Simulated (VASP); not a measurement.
VASP runs on Tm (hcp) share one base input (PBE GGA, plane waves, VASP's PBE PAW potentials (set 64)) and change the settings named in each case.

### INCAR
```
SYSTEM = Tm
PREC = Accurate
ENCUT = 400
EDIFF = 1E-6
NELM = 100
ALGO = Normal
LREAL = .FALSE.
LASPH = .TRUE.
ISMEAR = 1
SIGMA = 0.1
GGA = PE
LMAXMIX = 6
LWAVE = .FALSE.
LCHARG = .FALSE.
ISIF = 2
```

**POSCAR**
```
Tm
1
    1.7700000000    -3.0657300000     0.0000000000
    1.7700000000     3.0657300000     0.0000000000
    0.0000000000     0.0000000000     5.5500000000
Tm
2
Direct
  0.3333330000   0.6666670000   0.2500000000
  0.6666670000   0.3333330000   0.7500000000
```

KPOINTS:
```
Automatic mesh
0
Gamma
11 11 6
0 0 0
```

POTCAR, in this order: Tm_3 (PBE.64 set). Program: vasp_std.

```json
[
 {"change": "base run", "E(σ→0) (eV/atom)": "-4.4783", "−TS (eV)": "0.0026"},
 {"change": "ISMEAR = 0, NELECT = 17.5, SIGMA = 0.05", "E(σ→0) (eV/atom)": "(withheld)", "−TS (eV)": "(withheld)"},
 {"change": "ISMEAR = 0, NELECT = 17.9, SIGMA = 0.05", "E(σ→0) (eV/atom)": "-4.6233", "−TS (eV)": "-0.0031"},
 {"change": "ISMEAR = 0, NELECT = 17.98, SIGMA = 0.05", "E(σ→0) (eV/atom)": "(withheld)", "−TS (eV)": "-0.0030"},
 {"change": "ISMEAR = 0, NELECT = 18.02, SIGMA = 0.05", "E(σ→0) (eV/atom)": "-4.4491", "−TS (eV)": "-0.0030"},
 {"change": "ISMEAR = 0, NELECT = 18.1, SIGMA = 0.05", "E(σ→0) (eV/atom)": "-4.3325", "−TS (eV)": "-0.0033"},
 {"change": "ISMEAR = 0, NELECT = 18.5, SIGMA = 0.05", "E(σ→0) (eV/atom)": "-3.7478", "−TS (eV)": "-0.0067"}
]
```

Q: Fill in the missing entries.

A: 
- ISMEAR = 0, NELECT = 17.5, SIGMA = 0.05, E(σ→0) (eV/atom): -5.2001
- ISMEAR = 0, NELECT = 17.5, SIGMA = 0.05, −TS (eV): -0.0049
- ISMEAR = 0, NELECT = 17.98, SIGMA = 0.05, E(σ→0) (eV/atom): -4.5073

Charged cells carry a uniform compensating background. Their energies depend on where the zero of the potential is set, so the fall in energy on removing electrons doesn't mean that the charged metal is more stable. The 4f electrons are frozen in the core of the lanthanide potential, so the 4f levels and their magnetism are missing.

Left out are runs that ran out of time, are held back, or changed the cell or the kind of run, fixed moments of cells without a moment, rows past the twelfth, gaps on odd meshes, pressures of charged cells and columns that move by less than the noise.

The crystal is Tm metal in the hcp structure. The cell was not relaxed at this level.
